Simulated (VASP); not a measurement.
The cell holds one C (diamond) (111) slab, with vacuum along c, ions free to move until forces fall under 0.03 eV/Å, no reconstruction beyond this cell, dipole correction on.

Here is the system:

```
C
1.0
    2.51480     0.00000     0.00000
   -1.25740     2.17788     0.00000
    0.00000     0.00000    25.22229
C
10
Direct
  0.00000   0.00000   0.34216
  0.33333   0.66667   0.33181
  0.66667   0.33333   0.42810
  0.00000   0.00000   0.40893
  0.33333   0.66667   0.51007
  0.66667   0.33333   0.48993
  0.00000   0.00000   0.59107
  0.33333   0.66667   0.57190
  0.66667   0.33333   0.66819
  0.00000   0.00000   0.65784
```

All values below come from PBEsol GGA, VASP's PBE PAW potentials (set 64) (plane waves; VASP). Settings: 450 eV cut-off, 13×13×1 Γ-centred mesh, first-order Methfessel-Paxton smearing of 0.10 eV, potentials C.

Slab and bulk use different k-meshes, so the surface energy is good to a few per cent at best.

- surface energy = 377 meV/Å^2
- work function = 4.80 eV
- band gap (on the k-mesh) = none (metal, semimetal or under 0.01 eV)

The cell is a thin slab with vacuum, built from C (diamond): (111) face.
